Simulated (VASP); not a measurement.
OSZICAR of a VASP run on EuO (rock salt):

**OSZICAR**
```
       N       E                     dE             d eps       ncg     rms          rms(c)
DAV:   1     0.100837820727E+03    0.10084E+03   -0.60268E+03   646   0.120E+03
DAV:   2    -0.530683036570E+01   -0.10614E+03   -0.10016E+03   986   0.333E+02
DAV:   3    -0.150047992014E+02   -0.96980E+01   -0.95794E+01  1024   0.105E+02
DAV:   4    -0.151500526803E+02   -0.14525E+00   -0.14504E+00  1043   0.111E+01
DAV:   5    -0.151507434733E+02   -0.69079E-03   -0.69066E-03   922   0.653E-01    0.165E+01
DAV:   6    -0.133038689823E+02    0.18469E+01   -0.13058E+01  1011   0.299E+01    0.167E+01
DAV:   7    -0.132107136711E+02    0.93155E-01   -0.54325E-01   977   0.704E+00    0.996E+00
DAV:   8    -0.132213034789E+02   -0.10590E-01   -0.79205E-02   984   0.379E+00    0.529E-01
DAV:   9    -0.132211534802E+02    0.15000E-03   -0.25807E-03   816   0.492E-01    0.129E-01
DAV:  10    -0.132215596043E+02   -0.40612E-03   -0.67836E-04   929   0.303E-01    0.915E-02
DAV:  11    -0.132215627695E+02   -0.31652E-05   -0.40292E-05   998   0.780E-02    0.352E-02
DAV:  12    -0.132215673475E+02   -0.45780E-05   -0.68037E-06   728   0.239E-02    0.150E-03
DAV:  13    -0.132215674833E+02   -0.13571E-06   -0.12020E-07   529   0.403E-03
   1 F= -.13221567E+02 E0= -.13221567E+02  d E =-.132216E+02
```

Which electronic solver shows in the log?

It is blocked Davidson (ALGO = Normal, or the opening steps of other solvers). The INCAR had ALGO = Normal.

Can the final energy be trusted as converged?

The calculation finished and met its thresholds. It stopped with EDIFF = 1E-6, NELM = 100, NSW = 60 and EDIFFG = -0.01 after 1 ionic step (PBE GGA, plane waves, VASP's PBE PAW potentials (set 64)). The 4f electrons are frozen in the core of the lanthanide potential, so 4f levels, which can set the real gap, and their magnetism are missing.

The compound is EuO in the rock salt structure. It was relaxed first, which changed the volume by -9 %. The start is the result of an earlier pass.
